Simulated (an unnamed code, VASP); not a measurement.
# SiTe2 in two plane-wave programs, part 2 of 2

Wanted: the spread between two codes on one cell, functional and k mesh. The cell is generated by rule, not measured, and may not be a known phase. The cell is taken from a series of runs on this material, whose earlier steps may have relaxed, scaled, displaced or heated it; both programs get it as it stands.

VASP 6.6.1 and the unnamed code.

So far. Step 2 (VASP: single point, r2SCAN, pair 1): The run ends at a pressure of 0.43 GPa, with forces up to 0.32 eV/Å. Step 3 (unnamed code: single point, r2SCAN, pair 1): The run ends at a pressure of 0.39 GPa, with forces up to 0.32 eV/Å.

### 5. VASP: single point, r2SCAN, pair 2

Level of this step: r2SCAN; plane waves and PAW (Si, Te); invented cell (VASP).

With cell and atoms fixed, the geometry can't cause a difference; cores, projectors, grids and the points listed under the comparison can.

The input, INCAR:

```
SYSTEM = SiTe2
PREC = Accurate
ENCUT = 550
EDIFF = 1E-06
NELM = 120
ISMEAR = 1
SIGMA = 0.2
LREAL = .FALSE.
ALGO = Normal
METAGGA = R2SCAN
LASPH = .TRUE.
NBANDS = 22
LORBIT = 11
LWAVE = .FALSE.
LCHARG = .FALSE.
ISIF = 2
GGA_COMPAT = .FALSE.
LMIXTAU = .TRUE.
KPAR = 2
```

The input, POSCAR:

```
SiTe2
1.0
    6.4836180842      0.0000000000      0.0000000000
    0.0000000000      6.4836180842      0.0000000000
    0.0000000000      0.0000000000      4.0218749053
Si Te
2 4
Direct
    0.9531275555      0.9845434273      0.0000000000
    0.4531275555      0.5154565727      0.5000000000
    0.3071654266      0.2869184029      0.0000000000
    0.7031512866      0.6829042629      0.0000000000
    0.8071654266      0.2130815971      0.5000000000
    0.2031512866      0.8170957371      0.5000000000
```

The input, KPOINTS:

```
Automatic mesh
0
Gamma
6 6 12
0 0 0
```

Potentials, in the order of the species: Si and Te (PBE family, release 64).

On the command line:

```sh
$ mpirun -np 2 vasp_std
```

Numbers of over 12 decimals in the logs are rounded to 6 here.

The log of the run:

```text
[banner, memory and clock lines left out]
running    2 mpi-ranks, on    1 nodes
[...]
[... a notice as in an earlier step ...]

 LDA part: xc-table for (None), standard interpolation
 POSCAR, INCAR and KPOINTS ok, starting setup
[...]
entering main loop
       N       E                     dE             d eps       ncg     rms          rms(c)
DAV:   1     0.422662351826E+02    0.42266E+02   -0.12553E+04  4928   0.127E+03
DAV:   2    -0.111664769189E+03   -0.15393E+03   -0.14717E+03  6338   0.181E+02
DAV:   3    -0.122420689506E+03   -0.10756E+02   -0.10342E+02  6218   0.494E+01
DAV:   4    -0.122664080298E+03   -0.24339E+00   -0.24249E+00  6040   0.863E+00
[...]
DAV:  17    -0.117612745798E+03   -0.15060E-05   -0.73032E-06  6182   0.193E-02    0.100E-02
DAV:  18    -0.117612750196E+03   -0.43973E-05   -0.39284E-06  4506   0.165E-02    0.343E-03
DAV:  19    -0.117612750773E+03   -0.57707E-06   -0.33298E-07  2830   0.497E-03
   1 F= -.11761275E+03 E0= -.11761231E+03  d E =-.131164E-02
```

Hardware: 2 MPI ranks of Intel Xeon Platinum 8259CL at 2.50GHz (Skylake/Cascade Lake), shared host.

OUTCAR, selected parts (step 5):

```text
  Total        1.2240356      1.7924123     -0.3586663      0.0000000      0.0000000      0.0000000
  in kB       11.5995518     16.9857644     -3.3988949      0.0000000      0.0000000      0.0000000
  external PRESSURE =       8.3954738 kB  Pullay stress =       0.0000000 kB

 POSITION                                       TOTAL-FORCE (eV/Angst)
 -----------------------------------------------------------------------------------
      6.17972      6.38340      0.00000         0.085659      0.250134      0.000000
      2.93791      3.34202      2.01094         0.085659     -0.250134      0.000000
      1.99154      1.86027      0.00000         0.231640      0.094541      0.000000
      4.55896      4.42769      0.00000        -0.317299     -0.542699      0.000000
      5.23335      1.38154      2.01094         0.231640     -0.094541      0.000000
      1.31716      5.29774      2.01094        -0.317299      0.542699      0.000000
 -----------------------------------------------------------------------------------
    total drift:                                0.000127      0.000000      0.000000

  FREE ENERGIE OF THE ION-ELECTRON SYSTEM (eV)
  ---------------------------------------------------
  free  energy   TOTEN  =      -117.6127507728 eV

  energy  without entropy=     -117.6114391345  energy(sigma->0) =     -117.61231356

[... 2 parts as in an earlier step ...]

[... 1 further part left out ...]
[key lines of the parts left out:]
E-fermi :   6.0540
```

The run ends at a pressure of 0.84 GPa, with forces up to 0.63 eV/Å.

### 6. The unnamed code: single point, r2SCAN, pair 2

The same cell, functional, mesh and smearing now go to the unnamed code, which takes its cutoff from its data sets.

The cell is taken from a series of runs on this material, whose earlier steps may have relaxed, scaled, displaced or heated it; both programs get it as it stands.

The input, input.yaml:

```yaml
crystal:
  lattice:
    - [6.4836180842, 0.0, 0.0]
    - [0.0, 6.4836180842, 0.0]
    - [0.0, 0.0, 4.0218749053]
  atoms:
    - { symbol: Si, position: [-0.0468724445, -0.0154565727, 0.0] }
    - { symbol: Si, position: [0.4531275555, 0.5154565727, 0.5] }
    - { symbol: Te, position: [0.3071654266, 0.2869184029, 0.0] }
    - { symbol: Te, position: [0.7031512866, 0.6829042629, 0.0] }
    - { symbol: Te, position: [0.8071654266, 0.2130815971, 0.5] }
    - { symbol: Te, position: [0.2031512866, 0.8170957371, 0.5] }
kpoints:
  mp_grid: { grid: [6, 6, 12] }
hamiltonian:
  xc: r2scan
scf:
  occupations: { method: methfessel_paxton, width: 0.2 }
output:
  forces: true
  stress: true
  eigenvalues: true
```

On the command line:

```sh
$ dft run input.yaml --threads 8 --pin off --max-ram 14336MiB --backend cpu --events-out ev --progress --plain --runs-dir out
```

The log of the run:

```text
[...]
Crystal: 6 atoms, lattice volume = 169.069 Å³
Basis set: ecut = 500 eV, 4307 PW (Γ), exchange–correlation on 192×192×120 points (64 copies of the dense FFT grid, shifted against one another)
Bands: 44, of which v1, the nominal top of the filled ones, is band 36 counted from 1 (35 counted from 0)
Symmetry: 4 space group operations
[...]
k-point 0: bands = [... 32 lower, 7.4129, 7.4972, 8.1673, 8.5415, 8.9695, 9.2378, 10.4834, 10.6418, ... 4 higher]
  k-point 1: bands = [... 32 lower, 6.8921, 7.8989, 8.3024, 8.6328, 9.1436, 9.3013, 10.6759, 10.9678, ... 4 higher]
  k-point 2: bands = [... 32 lower, 6.0067, 8.1490, 8.3045, 8.6515, 8.8345, 10.1688, 10.9222, 11.5449, ... 4 higher]
  k-point 111: bands = [... 32 lower, 7.1935, 7.1935, 7.5467, 7.5467, 8.2687, 8.2687, 11.4419, 11.4419, ... 4 higher]
[key lines of the parts left out:]
SCF converged after 8 iterations
Free energy (F): -29255.847661 eV
Fermi energy:    8.404392 eV
P = ⅓ Tr σ = 0.8105 GPa (8.105 kbar)
```

It took 30 s on 8 threads of Arm Neoverse N1, shared host; peak memory 1.3 GiB.

The run ends at a pressure of 0.81 GPa, with forces up to 0.62 eV/Å.

### 7. Differences

What differs besides the data sets and the points named for the pairs above, as far as they apply: the data sets hold 72 valence electrons in the unnamed code (on its default PAW (the set named soft_2) files) and 32 in VASP. Total energies have different zeros and are not compared.

Both answers:

```
      quantity  unnamed  VASP  difference
pressure (GPa)    0.81  0.84       -0.03
```

Forces (eV/Å; atoms numbered as in POSCAR):

```csv
atom,"unnamed code x, y, z","VASP x, y, z"
Si1,"0.073, 0.249, 0.000","0.086, 0.250, 0.000"
Si2,"0.073, -0.249, 0.000","0.086, -0.250, 0.000"
Te3,"0.240, 0.105, 0.000","0.232, 0.095, 0.000"
Te4,"-0.314, -0.538, 0.000","-0.317, -0.543, 0.000"
Te5,"0.240, -0.105, 0.000","0.232, -0.095, 0.000"
Te6,"-0.314, 0.538, 0.000","-0.317, 0.543, 0.000"
```

The forces differ by 6.5 meV/Å r.m.s., which is 2.7 % of the r.m.s. force of 0.242 eV/Å (both taken over all components).

### 8. What came out

| Item | Value |
| --- | --- |
| r.m.s. force difference (single point, r2SCAN, pair 1) | 5.4 meV/Å |
| r.m.s. force difference (single point, r2SCAN, pair 2) | 2.7 % of the r.m.s. force |

**Reading.** The r.m.s. force difference is 2.7 % of the r.m.s. force (single point, r2SCAN, pair 2), within the 3 % picked in this series as the mark of a large difference. The data sets hold unlike numbers of valence electrons (72 in the unnamed code and 32 in VASP), so part of the differences may come from the potentials. How closely two codes agree says nothing of how well the functional describes the real material.

[Lines on the potential files, build, host, timing and source positions are cut from VASP's logs without a mark.]

[Logs are printed without paths, hosts, clocks, repeated set-up lines and the standing remarks that a program may print on its own settings, such as how far it seeks lower states.]

[Hosts, paths, dates, database ids (printed as entryN), source tags and the programs' standing remarks are cut or masked in the printed files.]

[VASP runs that did not converge can be left out without a line of their own.]
